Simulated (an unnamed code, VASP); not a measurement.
# SnTeS in two plane-wave programs

Wanted: the spread between two codes on one cell, functional and k mesh. The cell is taken from a series of runs on this material, whose earlier steps may have relaxed, scaled, displaced or heated it; both programs get it as it stands.

Calculated with the unnamed code; plane waves, with VASP 6.6.1 beside it; LDA.

### 1. The structure

The cell holds 3 atoms: 1 Sn, 1 S and 1 Te. Cell: a = 3.788 Å, b = 3.788 Å, c = 30.000 Å, α = 90.0°, β = 90.0°, γ = 120.0°. Vacuum lies along c.

### 2. The unnamed code: zone-centre phonons, LDA

The unnamed code runs on its PAW soft_1 files.

Second derivatives magnify differences that forces hide, and they need a tight electronic threshold.

File input.yaml:

```yaml
crystal:
  lattice:
    - [3.7876480571, 0.0, 0.0]
    - [-1.8938240286, 3.2801994381, 0.0]
    - [0.0, 0.0, 30.0]
  atoms:
    - { symbol: Sn, position: [0.0, 0.0, 0.3375998816] }
    - { symbol: S, position: [0.3333333333, 0.6666666667, 0.3845148346] }
    - { symbol: Te, position: [0.6666666667, 0.3333333333, 0.2745519505] }
  periodic: [true, true, false]
kpoints:
  mp_grid: { grid: [12, 12, 1] }
hamiltonian:
  xc: lda
  pseudopotentials: { kind: paw, paw: { folder: soft_1 }, xc_functional: pbe }
scf:
  occupations: { method: methfessel_paxton, width: 0.2 }
output:
  eigenvalues: true
phonons:
  method: dfpt
```

Command:

```
dft run input.yaml --threads 8 --pin off --max-ram 16384MiB --backend cpu --events-out ev --progress --plain --runs-dir out
```

Numbers of over 12 decimals in the logs are rounded to 6 here.

Output:

```text
Engine: dft, aarch64-unknown-linux-gnu
Pseudopotentials: kind: paw
Pseudopotential: Sn, paw, valence charge 14, recommended cutoff 420 eV (normal), soft_1/Sn.paw
Pseudopotential: S, paw, valence charge 6, recommended cutoff 420 eV (normal), soft_1/S.paw
Pseudopotential: Te, paw, valence charge 16, recommended cutoff 420 eV (normal), soft_1/Te.paw
Functional definition: SPW92
  exchange = slater_x
  correlation = pw_c
Crystal: 3 atoms, lattice volume = 372.727 Å³
Basis set: ecut = 420 eV, 7289 PW (Γ), exchange–correlation on 54×54×432 points (8 copies of the dense FFT grid, shifted against one another)
Bands: 22, of which v1, the nominal top of the filled ones, is band 18 counted from 1 (17 counted from 0)
Symmetry: 6 space group operations
k-points: 43 of 144 (irreducible under 2 space group operations, time reversal used)
Non-local potential: Sn, projectors of the file, l = 0: 2, l = 1: 2, l = 2: 2, l = 3: 1
Non-local potential: S, projectors of the file, l = 0: 2, l = 1: 2, l = 2: 1
Non-local potential: Te, projectors of the file, l = 0: 2, l = 1: 2, l = 2: 2, l = 3: 1
PAW form: soft (Blöchl's): semilocal exchange-correlation on the pseudo side does not see the compensation charge
PAW frozen core: Sn, regenerated for the run's functional, and the local potential with it (the file was generated under x = pbe(κ = 0.804, μ = 0.219515), c = pbe(β = 0.066725))
PAW frozen core: S, regenerated for the run's functional, and the local potential with it (the file was generated under x = pbe(κ = 0.804, μ = 0.219515), c = pbe(β = 0.066725))
PAW frozen core: Te, regenerated for the run's functional, and the local potential with it (the file was generated under x = pbe(κ = 0.804, μ = 0.219515), c = pbe(β = 0.066725))
PAW one-centre angular grid: Sn, 590 points (default); XC on 64 Gauss nodes
PAW one-centre angular grid: S, 110 points (default); XC on 64 Gauss nodes
PAW one-centre angular grid: Te, 590 points (default); XC on 64 Gauss nodes
Initial density: superposition of atomic densities (neutral atoms: chi_scale 0, normalization atom)
Initial wavefunctions: pseudopotential atomic-orbital guess
Functional: x = slater, c = lda
SCF iter   1: F=—  HF=-13577.015218 eV  |F-HF|=—  |Δ(HF+E_count)|=         —  Δρ=1.29e-2  dr2=1.23e0  ethr=3.10e-3  ⟨swp⟩=15.0  Hψ=7968  notcnv=0
preconditioner: auto → LDOS  [metal: Δε(μ)=0.076 eV  Ē_g=9.046 eV  σ=0.200 eV  W_gap=0.31  n_scr=16 (ndim 8)  ℏωp=7.7 eV  f_vac=0.753  D(μ)=1.28/eV (n_scr^D=6)  β→1.0]
SCF iter   2: F=—  HF=-13576.799901 eV  |F-HF|=—  |Δ(HF+E_count)|=   2.15e-1  S|Δr|=    0.00e0  Δρ=7.81e-3  dr2=4.90e-1  ethr=3.10e-3  ⟨swp⟩=4.0  Hψ=2295  notcnv=0
SCF iter   3: F=—  HF=-13576.700518 eV  |F-HF|=—  |Δ(HF+E_count)|=   9.94e-2  S|Δr|=    0.00e0  Δρ=1.62e-3  dr2=1.87e-2  ethr=1.36e-3  ⟨swp⟩=3.0  Hψ=1970  notcnv=0
SCF iter   4: F=—  HF=-13576.695559 eV  |F-HF|=—  |Δ(HF+E_count)|=   4.96e-3  S|Δr|=    0.00e0  Δρ=3.42e-4  dr2=4.89e-4  ethr=5.19e-5  ⟨swp⟩=3.0  Hψ=1872  notcnv=0
SCF iter   5: F=—  HF=-13576.695544 eV  |F-HF|=—  |Δ(HF+E_count)|=   1.53e-5  S|Δr|=    0.00e0  Δρ=8.03e-5  dr2=4.93e-5  ethr=1.36e-6  ⟨swp⟩=3.7  Hψ=2165  notcnv=0
SCF iter   6: F=—  HF=-13576.695557 eV  |F-HF|=—  |Δ(HF+E_count)|=   1.29e-5  S|Δr|=    0.00e0  Δρ=2.86e-5  dr2=6.19e-6  ethr=1.37e-7  ⟨swp⟩=3.7  Hψ=2084  notcnv=0
SCF iter   7: F=—  HF=-13576.695556 eV  |F-HF|=—  |Δ(HF+E_count)|=   4.37e-7  S|Δr|=    0.00e0  Δρ=6.39e-6  dr2=1.27e-7  ethr=1.72e-8  ⟨swp⟩=3.9  Hψ=2192  notcnv=0
SCF iter   8: F=—  HF=-13576.695605 eV  |F-HF|=—  |Δ(HF+E_count)|=   4.85e-5  S|Δr|=    0.00e0  Δρ=2.12e-6  dr2=3.79e-8  ethr=3.52e-10  ⟨swp⟩=3.1  Hψ=2091  notcnv=0
SCF iter   9: F=—  HF=-13576.695605 eV  |F-HF|=—  |Δ(HF+E_count)|=   2.16e-8  S|Δr|=    0.00e0  Δρ=4.81e-7  dr2=7.84e-10  ethr=1.05e-10  ⟨swp⟩=3.3  Hψ=1677  notcnv=0
SCF iter  10: F=—  HF=-13576.695605 eV  |F-HF|=—  |Δ(HF+E_count)|=   9.17e-9  S|Δr|=    0.00e0  Δρ=1.93e-7  dr2=1.08e-10  ethr=2.18e-12  ⟨swp⟩=3.1  Hψ=2080  notcnv=0
SCF iter  11: F=-13576.695605 eV  HF=-13576.695605 eV  |F-HF|=5.84e-10  |Δ(HF+E_count)|=   2.20e-9  S|Δr|=    0.00e0  Δρ=4.43e-8  dr2=4.71e-12  ethr=1.00e-12  ⟨swp⟩=13.4  Hψ=8716  notcnv=0
SCF 1 converged in 11 iterations: F = -13576.695605 eV  dr2 = 4.71e-12
  greatest PAW one-centre occupation: 0.999 electrons in one spin orbital (limit 2), on the Te atom at site 2 (counted from 0), in its partial waves of l = 2
DFPT response loops at Γ: preconditioner auto → none (partly filled bands, converged f_vac=0.757); β = 0.50; Broyden in place of MSR1
SCF converged after 11 iterations
Stability not checked: this state was not tested for a lower state beside it, because cold or Methfessel-Paxton smearing, or corrected tetrahedra, fill the levels in a way that the test cannot read (fill_not_monotonic; see scf.lower_state_search)
Free energy (F): -13576.695605 eV
Harris-Foulkes:  -13576.695605 eV  (|F-HF|=5.84e-10)
Internal energy: -13576.694136 eV  (E = F + TS)
E sigma→0 (E₀):  -13576.695238 eV
Entropy (-TS):   -0.001468 eV (-0.489 meV/atom)
Fermi energy:    -5.276980 eV
--- Per-component energies (eV) ---
  E_band       = -862.230518
  E_kinetic    = 448.913871
  E_local      = -58903.586646  (includes V_loc(G=0)·N_el)
  E_nonlocal   = 256.907872
  E_hartree    = 29168.655579
  E_xc         = -334.617884
  E_vxc        = -265.984843  (∫ρ·V_xc dr)
  E_paw        = -9322.236108  (= ΣΔE_a)
  E_vpaw       = -735.792351  (= ΣTr[D̂ρ^β])
  E_aug_tail   = 0.000355  (compensation charges beyond the density's cutoff)
  E_ewald      = 25108.012093
  E_core_change = 1.256731  (= ΣΔE_core)
  E_smearing   = -0.001468  (= −TS)
  E_closure    = -0.000000  (closes the sum)
  Σ components = -13576.695605   (vs F -13576.695605, Δ=0.00e0)
--- Band table (eV; the first three rows and the last of 43) ---
  k-point 0: bands = [... 14 lower, -7.2224, -7.2224, -4.9374, -4.9374, -4.7687, -2.2715, -1.5884, -1.5884]
  k-point 1: bands = [... 14 lower, -7.4635, -7.3339, -5.6300, -5.0358, -4.3735, -2.0548 (-2.0548°), -1.6095, -1.4192]
  k-point 2: bands = [... 14 lower, -7.6136, -7.3829, -6.7516, -5.2730, -4.0475, -2.3203, -1.0438, -1.0233]
  k-point 42: bands = [... 14 lower, -9.5357, -8.5830, -7.4758, -6.6396, -4.4631, -1.7449, -0.9465, -0.4070]
  ° read free of the cell's end (the report's vacuum.weakly_bound_levels)
--- Phonons (Γ-DFPT): 6 representative perturbations + reference, on 43 of 144 k-points (Σ response iterations 29) ---
  k mesh reduced under 2 symmetry operations, with k and −k counted as one. Each operation leaves every solved perturbation unchanged. A smaller set is not used because it would not reduce the number of displacements times k-points to solve
  ASR residual: 5.965e-5 → 0.000e0 eV/Å²; symmetrization residual: 6.230e-5 eV/Å²
  ASR residual per site (eV/Å²): 5.97e-5 5.41e-6 2.15e-5
  Γ frequencies (cm⁻¹): 0.00 0.00 0.00 87.76 87.76 144.58 179.41 179.41 300.69
  non-analytic LO–TO correction: not included (Born effective charges unavailable; polar crystals: no LO–TO splitting at Γ)
```

Elapsed: 44 s, on 8 threads of Arm Neoverse V2, shared host; peak memory 1.6 GiB.

The column dr2 measures how far the density is from self-consistency, as an energy; F and HF (Harris–Foulkes) agree once it is small.

(Continued in part 2 of 2.)

[Lines on the potential files, build, host, timing and source positions are cut from VASP's logs without a mark.]

[Logs are printed without paths, hosts, clocks, repeated set-up lines and the standing remarks that a program may print on its own settings, such as how far it seeks lower states.]

[Hosts, paths, dates, database ids (printed as entryN), source tags and the programs' standing remarks are cut or masked in the printed files.]

[VASP runs that did not converge can be left out without a line of their own.]
